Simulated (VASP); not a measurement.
A convergence study with VASP on MgTe (wurtzite): a few settings are varied, all else stays as given below, so the limit is that of these other settings.

```xyz
4
Lattice="2.2750 -3.9404 0.0000 2.2750 3.9404 0.0000 0.0000 0.0000 7.3900" Properties=species:S:1:pos:R:3 pbc="T T T"
Mg     2.2750    -1.3135     3.6950
Mg     2.2750     1.3135     0.0000
Te     2.2750    -1.3135     6.4736
Te     2.2750     1.3135     2.7786
```

All values below come from PBE GGA, VASP's PBE PAW potentials (set 64) (plane waves; VASP). The last row used: 550 eV cut-off, 12×12×8 Γ-centred mesh, second-order Methfessel-Paxton smearing of 0.40 eV, potentials Mg Te.

Gaps are read on the run's mesh, which can miss a band edge.

```json
[
 {"setting": "ISMEAR = -1, SIGMA = 0.01, 3×3×2 mesh", "E (eV/atom)": "-3.1598", "pressure (GPa)": "1.76", "gap on the mesh (eV)": "2.537", "irreducible k-points": "6"},
 {"setting": "ISMEAR = -1, SIGMA = 0.2, 3×3×2 mesh", "E (eV/atom)": "-3.1596", "pressure (GPa)": "1.76", "gap on the mesh (eV)": "2.537", "irreducible k-points": "6"},
 {"setting": "ISMEAR = 0, SIGMA = 0.01, 3×3×2 mesh", "E (eV/atom)": "-3.1598", "pressure (GPa)": "1.76", "gap on the mesh (eV)": "2.537", "irreducible k-points": "6"},
 {"setting": "ISMEAR = 0, SIGMA = 0.2, 3×3×2 mesh", "E (eV/atom)": "-3.1598", "pressure (GPa)": "1.76", "gap on the mesh (eV)": "2.537", "irreducible k-points": "6"},
 {"setting": "ISMEAR = 1, SIGMA = 0.01, 3×3×2 mesh", "E (eV/atom)": "-3.1598", "pressure (GPa)": "1.76", "gap on the mesh (eV)": "2.539", "irreducible k-points": "6"},
 {"setting": "ISMEAR = 1, SIGMA = 0.2, 3×3×2 mesh", "E (eV/atom)": "-3.1595", "pressure (GPa)": "1.76", "gap on the mesh (eV)": "2.538", "irreducible k-points": "6"},
 {"setting": "ISMEAR = 2, SIGMA = 0.01, 3×3×2 mesh", "E (eV/atom)": "-3.1598", "pressure (GPa)": "1.76", "gap on the mesh (eV)": "2.537", "irreducible k-points": "6"},
 {"setting": "ISMEAR = 2, SIGMA = 0.2, 3×3×2 mesh", "E (eV/atom)": "?", "pressure (GPa)": "1.76", "gap on the mesh (eV)": "2.537", "irreducible k-points": "6"},
 {"setting": "ISMEAR = -1, SIGMA = 0.05, 6×6×4 mesh", "E (eV/atom)": "-3.1966", "pressure (GPa)": "1.48", "gap on the mesh (eV)": "2.546", "irreducible k-points": "21"},
 {"setting": "ISMEAR = -1, SIGMA = 0.2, 6×6×4 mesh", "E (eV/atom)": "-3.1965", "pressure (GPa)": "1.48", "gap on the mesh (eV)": "2.546", "irreducible k-points": "21"},
 {"setting": "ISMEAR = 0, SIGMA = 0.05, 6×6×4 mesh", "E (eV/atom)": "-3.1966", "pressure (GPa)": "1.48", "gap on the mesh (eV)": "2.546", "irreducible k-points": "21"},
 {"setting": "ISMEAR = 0, SIGMA = 0.2, 6×6×4 mesh", "E (eV/atom)": "-3.1966", "pressure (GPa)": "1.48", "gap on the mesh (eV)": "2.546", "irreducible k-points": "21"},
 {"setting": "ISMEAR = 1, SIGMA = 0.05, 6×6×4 mesh", "E (eV/atom)": "-3.1966", "pressure (GPa)": "1.48", "gap on the mesh (eV)": "2.546", "irreducible k-points": "21"},
 {"setting": "ISMEAR = 1, SIGMA = 0.2, 6×6×4 mesh", "E (eV/atom)": "-3.1965", "pressure (GPa)": "1.47", "gap on the mesh (eV)": "2.546", "irreducible k-points": "21"},
 {"setting": "ISMEAR = 2, SIGMA = 0.05, 6×6×4 mesh", "E (eV/atom)": "-3.1966", "pressure (GPa)": "1.48", "gap on the mesh (eV)": "2.546", "irreducible k-points": "21"},
 {"setting": "ISMEAR = 2, SIGMA = 0.2, 6×6×4 mesh", "E (eV/atom)": "-3.1965", "pressure (GPa)": "1.48", "gap on the mesh (eV)": "2.546", "irreducible k-points": "21"},
 {"setting": "ISMEAR = -1, SIGMA = 0.05, 12×12×8 mesh", "E (eV/atom)": "-3.1970", "pressure (GPa)": "1.47", "gap on the mesh (eV)": "2.546", "irreducible k-points": "95"},
 {"setting": "ISMEAR = -1, SIGMA = 0.4, 12×12×8 mesh", "E (eV/atom)": "-3.1875", "pressure (GPa)": "1.53", "gap on the mesh (eV)": "2.547", "irreducible k-points": "95"},
 {"setting": "ISMEAR = 0, SIGMA = 0.05, 12×12×8 mesh", "E (eV/atom)": "-3.1970", "pressure (GPa)": "1.47", "gap on the mesh (eV)": "2.546", "irreducible k-points": "95"},
 {"setting": "ISMEAR = 0, SIGMA = 0.4, 12×12×8 mesh", "E (eV/atom)": "-3.1970", "pressure (GPa)": "1.47", "gap on the mesh (eV)": "2.546", "irreducible k-points": "95"},
 {"setting": "ISMEAR = 1, SIGMA = 0.05, 12×12×8 mesh", "E (eV/atom)": "-3.1970", "pressure (GPa)": "1.47", "gap on the mesh (eV)": "2.546", "irreducible k-points": "95"},
 {"setting": "ISMEAR = 1, SIGMA = 0.4, 12×12×8 mesh", "E (eV/atom)": "?", "pressure (GPa)": "?", "gap on the mesh (eV)": "2.547", "irreducible k-points": "95"},
 {"setting": "ISMEAR = 2, SIGMA = 0.05, 12×12×8 mesh", "E (eV/atom)": "-3.1970", "pressure (GPa)": "1.48", "gap on the mesh (eV)": "2.546", "irreducible k-points": "95"},
 {"setting": "ISMEAR = 2, SIGMA = 0.4, 12×12×8 mesh", "E (eV/atom)": "-3.1970", "pressure (GPa)": "1.46", "gap on the mesh (eV)": "2.547", "irreducible k-points": "95"}
]
```

Task: Fill in the missing entries.

Result: 
- ISMEAR = 2, SIGMA = 0.2, 3×3×2 mesh, E (eV/atom): -3.1594
- ISMEAR = 1, SIGMA = 0.4, 12×12×8 mesh, E (eV/atom): -3.1971
- ISMEAR = 1, SIGMA = 0.4, 12×12×8 mesh, pressure (GPa): 1.43

Left out are rungs that failed or repeat a setting and relaxations that didn't move; long series are thinned to 24 rows.

The compound is MgTe in the wurtzite structure. The cell was not relaxed at this level.
